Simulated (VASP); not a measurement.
# Mo(100): what the settings do to the work function

How far does the level below the vacuum of Mo(100) depend on the numerical settings, and how far on the functional?

Method: PBE; plane waves and PAW (Mo), in the first sound run; inputs show where later runs differ, in VASP 6.6.1.

## (1) Starting point

The cell holds 7 atoms: 7 Mo. Cell: a = 3.150 Å, b = 3.150 Å, c = 27.450 Å, α = 90.0°, β = 90.0°, γ = 90.0°. Vacuum lies along c.

Coordinates:

```xyz
7
Lattice="3.1500 0.0000 0.0000 0.0000 3.1500 0.0000 0.0000 0.0000 27.4500" Properties=species:S:1:pos:R:3
Mo    0.0000    0.0000    9.0000
Mo    1.5750    1.5750   10.5750
Mo    0.0000    0.0000   12.1500
Mo    1.5750    1.5750   13.7250
Mo    0.0000    0.0000   15.3000
Mo    1.5750    1.5750   16.8750
Mo    0.0000    0.0000   18.4500
```

## (2) The base run

The base run sets the number that all others are held against.

The input, INCAR:

```
SYSTEM = Mo
PREC = Normal
ENCUT = 350
EDIFF = 1E-06
NELM = 120
ISMEAR = 1
SIGMA = 0.1
LREAL = .FALSE.
ALGO = Normal
GGA = PE
NBANDS = 28
LORBIT = 11
LWAVE = .FALSE.
LCHARG = .FALSE.
KPAR = 4
IDIPOL = 3
LDIPOL = .TRUE.
DIPOL = 0.5 0.5 0.5
LVHAR = .TRUE.
LVACPOTAV = .TRUE.
NEDOS = 1500
```

The input, POSCAR:

```
Mo
1.0
    3.1500000000      0.0000000000      0.0000000000
    0.0000000000      3.1500000000      0.0000000000
    0.0000000000      0.0000000000     27.4500000000
Mo
7
Direct
    0.0000000000      0.0000000000      0.3278688525
    0.5000000000      0.5000000000      0.3852459016
    0.0000000000      0.0000000000      0.4426229508
    0.5000000000      0.5000000000      0.5000000000
    0.0000000000      0.0000000000      0.5573770492
    0.5000000000      0.5000000000      0.6147540984
    0.0000000000      0.0000000000      0.6721311475
```

The input, KPOINTS:

```
Automatic mesh
0
Gamma
8 8 1
0 0 0
```

The projector-augmented-wave data sets are Mo (PBE family, release 64).

Command:

```
> mpirun -np 4 vasp_std
```

Output:

```text
[banner, memory and clock lines left out]
running    4 mpi-ranks, on    1 nodes
 distrk:  each k-point on    1 cores,    4 groups
 distr:  one band on    1 cores,    1 groups

 POSCAR found type information on POSCAR Mo
 POSCAR found :  1 types and       7 ions
 LDA part: xc-table for (Slater+PW92), standard interpolation
 POSCAR, INCAR and KPOINTS ok, starting setup
 FFT: planning ... GRIDC
 FFT: planning ... GRID_SOFT
 FFT: planning ... GRID
 WAVECAR not read
 entering main loop
       N       E                     dE             d eps       ncg     rms          rms(c)
DAV:   1     0.172243201411E+03    0.17224E+03   -0.13335E+04   840   0.877E+02
DAV:   2    -0.565941723409E+02   -0.22884E+03   -0.21677E+03  1116   0.216E+02
DAV:   3    -0.778446529936E+02   -0.21250E+02   -0.20483E+02  1176   0.621E+01
DAV:   4    -0.793989624885E+02   -0.15543E+01   -0.14984E+01  1408   0.152E+01
DAV:   5    -0.794551743617E+02   -0.56212E-01   -0.54676E-01  1304   0.273E+00    0.336E+01
DAV:   6    -0.932459716915E+02   -0.13791E+02   -0.18274E+02  1484   0.415E+01    0.299E+01
DAV:   7    -0.870857137668E+02    0.61603E+01   -0.41125E+02  1456   0.732E+01    0.214E+01
DAV:   8    -0.753891939783E+02    0.11697E+02   -0.14147E+02  1432   0.446E+01    0.122E+01
DAV:   9    -0.727587501348E+02    0.26304E+01   -0.20352E+01  1396   0.215E+01    0.569E+00
DAV:  10    -0.726387078375E+02    0.12004E+00   -0.20244E+00  1376   0.632E+00    0.439E+00
DAV:  11    -0.726330347733E+02    0.56731E-02   -0.17992E-01  1280   0.187E+00    0.429E+00
DAV:  12    -0.724917432724E+02    0.14129E+00   -0.22376E-01  1152   0.186E+00    0.359E+00
DAV:  13    -0.723377009723E+02    0.15404E+00   -0.61961E-01  1288   0.298E+00    0.223E+00
DAV:  14    -0.722934727861E+02    0.44228E-01   -0.28712E-01  1324   0.202E+00    0.960E-01
DAV:  15    -0.722839445337E+02    0.95283E-02   -0.50595E-02  1408   0.835E-01    0.367E-01
DAV:  16    -0.722839843770E+02   -0.39843E-04   -0.13893E-02  1336   0.494E-01    0.244E-01
DAV:  17    -0.722818980529E+02    0.20863E-02   -0.94809E-03  1240   0.378E-01    0.645E-02
DAV:  18    -0.722822449941E+02   -0.34694E-03   -0.11567E-03  1172   0.179E-01    0.707E-02
DAV:  19    -0.722823076903E+02   -0.62696E-04   -0.61373E-04  1416   0.103E-01    0.430E-02
DAV:  20    -0.722824811000E+02   -0.17341E-03   -0.16844E-04  1256   0.526E-02    0.480E-02
DAV:  21    -0.722826128315E+02   -0.13173E-03   -0.13132E-04  1056   0.430E-02    0.209E-02
DAV:  22    -0.722826580477E+02   -0.45216E-04   -0.57228E-05  1440   0.310E-02    0.965E-03
DAV:  23    -0.722826852529E+02   -0.27205E-04   -0.27031E-05  1248   0.227E-02    0.785E-03
DAV:  24    -0.722826902138E+02   -0.49609E-05   -0.24105E-06   816   0.843E-03    0.517E-03
DAV:  25    -0.722827005497E+02   -0.10336E-04   -0.93245E-06  1176   0.105E-02    0.610E-03
DAV:  26    -0.722827013371E+02   -0.78744E-06   -0.14489E-06   720   0.503E-03
|                                                                             |
|           W    W    AA    RRRRR   N    N  II  N    N   GGGG   !!!           |
|           W    W   A  A   R    R  NN   N  II  NN   N  G    G  !!!           |
|           W    W  A    A  R    R  N N  N  II  N N  N  G       !!!           |
|           W WW W  AAAAAA  RRRRR   N  N N  II  N  N N  G  GGG   !            |
|           WW  WW  A    A  R   R   N   NN  II  N   NN  G    G                |
|           W    W  A    A  R    R  N    N  II  N    N   GGGG   !!!           |
|                                                                             |
|     Did not find any points to average over, which means that no vacuum     |
|     field-free region was found. Please increase the size of  your cell     |
|     in the dimension of the dipole correction to obtain accurate            |
|     workfunction values.                                                    |
|                                                                             |

   1 F= -.72282701E+02 E0= -.72283323E+02  d E =0.186588E-02
```

It took 24 s on 4 MPI ranks of AMD EPYC 7R43, shared host; peak memory 0.63 GiB; 91 s of CPU time.

The logs omit lines about the potential files and the build; timing stands in the text.

Parts of OUTCAR (step 2):

```text
ion  position               nearest neighbor table
   1  0.000  0.000  0.328-   2 2.73   2 2.73   2 2.73   2 2.73   3 3.15
   2  0.500  0.500  0.385-   1 2.73   1 2.73   1 2.73   1 2.73   3 2.73   3 2.73   3 2.73   3 2.73
                             4 3.15
   3  0.000  0.000  0.443-   2 2.73   4 2.73   2 2.73   4 2.73   2 2.73   4 2.73   2 2.73   4 2.73
                             1 3.15   5 3.15
   4  0.500  0.500  0.500-   3 2.73   5 2.73   3 2.73   5 2.73   3 2.73   5 2.73   3 2.73   5 2.73
                             2 3.15   6 3.15
   5  0.000  0.000  0.557-   4 2.73   6 2.73   4 2.73   6 2.73   4 2.73   6 2.73   4 2.73   6 2.73
                             7 3.15   3 3.15
   6  0.500  0.500  0.615-   7 2.73   7 2.73   7 2.73   7 2.73   5 2.73   5 2.73   5 2.73   5 2.73
                             4 3.15
   7  0.000  0.000  0.672-   6 2.73   6 2.73   6 2.73   6 2.73   5 3.15

  LATTYP: Found a simple tetragonal cell.
 ALAT       =     3.1500000000
 C/A-ratio  =     8.7142857143

 Subroutine GETGRP returns: Found 16 space group operations
 (whereof 16 operations were pure point group operations)

The static configuration has the point symmetry D_4h.

 Found     15 irreducible k-points:

   k-points           NKPTS =     15   k-points in BZ     NKDIM =     15   number of bands    NBANDS=     28

   dimension x,y,z NGX =    14 NGY =   14 NGZ =  126
   dimension x,y,z NGXF=    28 NGYF=   28 NGZF=  252

   ENCUT  =  350.0 eV  25.72 Ry    5.07 a.u.   4.81  4.81 41.87*2*pi/ulx,y,z

   NELECT =      42.0000    total number of electrons

 k-points in reciprocal lattice and weights: Automatic mesh
   0.00000000  0.00000000  0.00000000       0.016
   0.12500000  0.00000000  0.00000000       0.062
   0.25000000  0.00000000  0.00000000       0.062
   0.37500000  0.00000000  0.00000000       0.062
   0.50000000  0.00000000  0.00000000       0.031
   0.12500000  0.12500000  0.00000000       0.062
   0.25000000  0.12500000  0.00000000       0.125
   0.37500000  0.12500000  0.00000000       0.125
   0.50000000  0.12500000  0.00000000       0.062
[...]
0.50000000  0.37500000  0.00000000       0.062
   0.50000000  0.50000000  0.00000000       0.016

 dipolmoment           0.000000      0.000000     -0.000000 electrons x Angstroem

 average (electrostatic) potential at core
       1 -42.8414       2 -43.0638       3 -43.2149       4 -43.0550       5 -43.2149
       6 -43.0638       7 -42.8414

 E-fermi :   0.3820

 k-point     1 :       0.0000    0.0000    0.0000
  band No.  band energies     occupation
    ...
     20      -0.1437      2.00000
     21       0.3098      1.93418
     22       0.3098      1.93418
     23       0.3745      1.12624
     24       0.3782      1.06275
     25       0.7344     -0.00001
     26       0.8170     -0.00000
     27       1.3140     -0.00000
     28       1.3147     -0.00000

 k-point     2 :       0.1250    0.0000    0.0000
  band No.  band energies     occupation
    ...
     18      -0.2043      2.00000
     19      -0.1663      2.00000
     20       0.0046      2.00000
     21       0.1575      2.00672
     22       0.2908      2.02676
     23       0.4518      0.08123
     24       0.8668     -0.00000
     25       0.9807     -0.00000
     26       1.0105     -0.00000
     27       1.1674     -0.00000
    ...

 k-point     3 :       0.2500    0.0000    0.0000
  band No.  band energies     occupation
    ...
     17      -0.7454      2.00000
     18      -0.4289      2.00000
     19      -0.3473      2.00000
     20      -0.2349      2.00000
     21      -0.0962      2.00000
     22       0.9277     -0.00000
     23       0.9400     -0.00000
     24       1.0209     -0.00000
     25       1.0247     -0.00000
     26       1.1054     -0.00000
    ...

  Total       -7.9791007     -7.9791007     -6.3698388      0.0000000      0.0000000      0.0000000
  in kB      -46.9354593    -46.9354593    -37.4692992      0.0000000      0.0000000      0.0000000
  external PRESSURE =     -43.7800726 kB  Pullay stress =       0.0000000 kB

  energy-cutoff  :      350.00
  volume of cell :      272.37
      direct lattice vectors                 reciprocal lattice vectors
     3.150000000  0.000000000  0.000000000     0.317460317  0.000000000  0.000000000
     0.000000000  3.150000000  0.000000000     0.000000000  0.317460317  0.000000000
     0.000000000  0.000000000 27.450000000     0.000000000  0.000000000  0.036429872

 POSITION                                       TOTAL-FORCE (eV/Angst)
 -----------------------------------------------------------------------------------
      0.00000      0.00000      9.00000         0.000000     -0.000000      1.624515
      1.57500      1.57500     10.57500         0.000000      0.000000     -1.373966
      0.00000      0.00000     12.15000         0.000000     -0.000000     -0.213993
      1.57500      1.57500     13.72500         0.000000     -0.000000      0.000000
      0.00000      0.00000     15.30000        -0.000000     -0.000000      0.213993
      1.57500      1.57500     16.87500         0.000000      0.000000      1.373966
      0.00000      0.00000     18.45000        -0.000000     -0.000000     -1.624515
 -----------------------------------------------------------------------------------
    total drift:                                0.000000      0.000000      0.000000

  FREE ENERGIE OF THE ION-ELECTRON SYSTEM (eV)
  ---------------------------------------------------
  free  energy   TOTEN  =       -72.2827013371 eV

  energy  without entropy=      -72.2845672181  energy(sigma->0) =      -72.28332330

 vacuum level on the upper side and lower side of the slab         4.329         4.329

 total charge
# of ion       s       p       d       tot
------------------------------------------
    1        0.458   0.280   4.239   4.977
    2        0.521   0.530   4.308   5.359
    3        0.521   0.558   4.302   5.381
    4        0.521   0.560   4.327   5.408
    5        0.521   0.558   4.302   5.381
    6        0.521   0.530   4.308   5.359
    7        0.458   0.280   4.239   4.977
--------------------------------------------------
tot          3.522   3.296  30.023  36.841

[... 3 further parts left out ...]
```

The data set Mo keeps the semicore shell frozen, which is cheaper and a little less accurate.

This step gave:

- electronic cycles: 26
- electrons: 42
- free energy (TOTEN): -72.2827 eV
- energy at zero smearing: -72.2833 eV
- Fermi energy: 0.382 eV
- metallic: yes
- dipole moment: 0, 0, 0 e·Å
- vacuum levels: 4.329, 4.329 eV
- work functions of the upper and lower face: 3.947, 3.947 eV
- highest filled level below the vacuum: 3.947 eV

The planar average of the electrostatic potential oscillates, so the rows of the table below give means over windows of 1.53 Å about each position, cut where the curve ends. Its maxima inside the range that stand out by 2 % of the span (Å: eV): 9.8: -5.72, 11.3: -6.30, 13.0: -6.20, 14.5: -6.20, 16.1: -6.30, 17.6: -5.72. Its minima: 9.0: -6.67, 10.6: -7.27, 12.2: -7.40, 13.7: -7.26, 15.2: -7.40, 16.9: -7.27, 18.4: -6.67.

Zero at the Fermi level. Table of planar average of the electrostatic potential by height; means over each step:

| height (Å) | planar average of the electrostatic potential (eV) |
| --- | --- |
| 0.77 | 3.95 |
| 2.29 | 3.95 |
| 3.82 | 3.95 |
| 5.35 | 3.93 |
| 6.88 | 3.42 |
| 8.41 | -3.03 |
| 9.95 | -6.35 |
| 11.47 | -6.78 |
| 13.00 | -6.69 |
| 14.53 | -6.70 |
| 16.06 | -6.77 |
| 17.59 | -6.31 |
| 19.12 | -2.51 |
| 20.65 | 3.52 |
| 22.18 | 3.94 |
| 23.71 | 3.95 |
| 25.24 | 3.95 |
| 26.77 | 3.95 |

Density of states in the PAW spheres, an atom over height of the layer and energy from the Fermi level.

Ten even steps from '_' (0.00 states/eV) to '@' (2.09 states/eV), each cell a mean:
```
==::--::--::==
%%..::..::..%%
@@--..--..--@@
++::..--..::++
++==========++
====**++**====
****++++++****
==++======++==
==##++**++##==
++%%%%##%%%%++
--====--====--
..++##**##++..
..==++==++==..
__--++++++--__
____......____
______________
______________
______________
______________
______________
______________
______________
```
Columns: height of the layer (Å) from 9 to 18.4; rows upwards: energy from the Fermi level (eV) from -7.9 to 0.5.

Force by atom:

| atom | x (eV/Å) | y (eV/Å) | z (eV/Å) | size |
| --- | --- | --- | --- | --- |
| Mo1 | 0.00 | 0.00 | 1.62 | 1.62 |
| Mo2 | 0.00 | 0.00 | -1.37 | 1.37 |
| Mo3 | 0.00 | 0.00 | -0.21 | 0.21 |
| Mo4 | 0.00 | 0.00 | 0.00 | 0.00 |
| Mo5 | 0.00 | 0.00 | 0.21 | 0.21 |
| Mo6 | 0.00 | 0.00 | 1.37 | 1.37 |
| Mo7 | 0.00 | 0.00 | -1.62 | 1.62 |

The highest filled level lies 3.95 eV below the vacuum at the upper face.

The map of layer states is cut here 0.5 eV above the Fermi level, so it leaves out the states above that.

(Continued in part 2 of 5.)

[Lines on the potential files, build, host, timing and source positions are cut from VASP's logs without a mark.]

[Logs are printed without paths, hosts, clocks, repeated set-up lines and the standing remarks that a program may print on its own settings, such as how far it seeks lower states.]

[Hosts, paths, dates, database ids (printed as entryN), source tags and the programs' standing remarks are cut or masked in the printed files.]

[Runs that stopped without an error message from VASP are left out.]

[In band tables of VASP the shares of atoms and orbitals are scaled to a sum of 1 inside the atoms' spheres.]
